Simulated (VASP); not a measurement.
Here is the system:

```xyz
6
Lattice="3.5657 0.0000 0.0000 -1.7828 3.0879 0.0000 0.0000 0.0000 14.6478" Properties=species:S:1:pos:R:3 pbc="T T T"
Te    -0.0236     2.0560     9.1811
Te     1.7654     1.0398     5.4624
Te     1.7864     1.0069     1.8279
Te     0.0240     2.0825    12.7960
Mo    -0.0008     2.0669     3.6517
Mo     1.7971     1.0117    11.0243
```

Level of theory: PBE GGA, VASP's PBE PAW potentials (set 64) (plane waves; VASP 6.6.1). Numerical set-up: 300 eV cut-off, 5×5×1 Γ-centred mesh, Gaussian smearing of 0.010 eV, potentials Te Mo_sv.

Q: Estimate the energy per atom (σ→0), largest force.

A: 
energy per atom (σ→0): -6.000 eV/atom
largest force: 0.01640 Ha/bohr

Total energies compare only between runs with the same potentials, cut-off and functional.

The structure comes from a computed database's Te2Mo entry; how it stands against other phases isn't given here. The cell was not relaxed at this level, atoms are displaced from their ideal sites. The k-mesh is coarse (spacing up to 0.43 per Å, 2π included), so the numbers may not be converged in it.
